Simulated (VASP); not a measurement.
A convergence study with VASP on WC (space group no. 187 when undisturbed): only the k-mesh is varied, always shifted off Γ by half a step along each axis, which breaks the lattice's threefold symmetry and so, on all but the coarsest meshes, leaves more irreducible k-points than an unshifted Γ-centred mesh would; all else stays as given below, so the limit is that of these other settings. One atom is moved off its site, so that forces are finite.

```
WC
1.0
    1.46227    -2.53274     0.00000
    1.46227     2.53274     0.00000
    0.00000     0.00000     2.85420
W C
1 1
Cartesian
  0.00000   0.00000   0.05000
  1.46227   0.84425   1.42710
```

These are LDA (Ceperley-Alder, Perdew-Zunger), VASP's LDA PAW potentials (set 64) (plane waves; VASP 6.6.1) values and carry that method's errors. The last row used: 400 eV cut-off, 18×18×16 Γ-centred mesh shifted by (0.5, 0.5, 0.5), Gaussian smearing of 0.10 eV, potentials W_sv C.

```
setting        E (eV/atom)  pressure (GPa)  largest force (eV/Å)  irreducible k-points
-------------  -----------  --------------  --------------------  --------------------
2×2×2 mesh        -12.6357          -19.49                 0.618                     3
3×3×2 mesh        -12.4907          -17.13                 0.675                     6
3×3×3 mesh        -12.4364          -17.96                 0.681                    10
4×4×3 mesh        -12.4049          -16.34                 0.686                    16
4×4×4 mesh        -12.3414          -14.62                 0.660                    20
5×5×4 mesh        -12.3421          -15.19                 0.654                    30
5×5×5 mesh        -12.3318          -14.94                 0.634                    39
6×6×5 mesh        -12.3296          -14.82                 0.634                    54
6×6×6 mesh        -12.3278          -14.97                 0.625                    63
7×7×6 mesh        -12.3308          -15.10                 0.625                    84
7×7×7 mesh        -12.3288          -15.01                 0.622                   100
8×8×7 mesh        -12.3279          -14.89                 0.618                   128
9×9×8 mesh        -12.3281          -14.89                 0.609                   180
10×10×9 mesh           [?]             [?]                   [?]                   250
11×11×10 mesh     -12.3280             [?]                   [?]                   330
12×12×11 mesh     -12.3280          -14.82                 0.613                   432
14×14×12 mesh     -12.3284          -14.79                 0.613                   630
15×15×13 mesh     -12.3284          -14.79                 0.615                   784
17×17×15 mesh     -12.3285          -14.78                 0.617                  1152
18×18×16 mesh     -12.3287          -14.79                 0.619                  1368
```

Problem. Fill in the missing entries.

Solution. 
- 11×11×10 mesh, pressure (GPa): -14.77
- 11×11×10 mesh, largest force (eV/Å): 0.611
- 10×10×9 mesh, E (eV/atom): -12.3274
- 10×10×9 mesh, pressure (GPa): -14.83
- 10×10×9 mesh, largest force (eV/Å): 0.608

Left out are rungs that failed or repeat a setting and relaxations that didn't move; long series are thinned to 24 rows.

The structure is a typed WC crystal (space group no. 187). The cell was not relaxed at this level, it is distorted from the ideal structure.
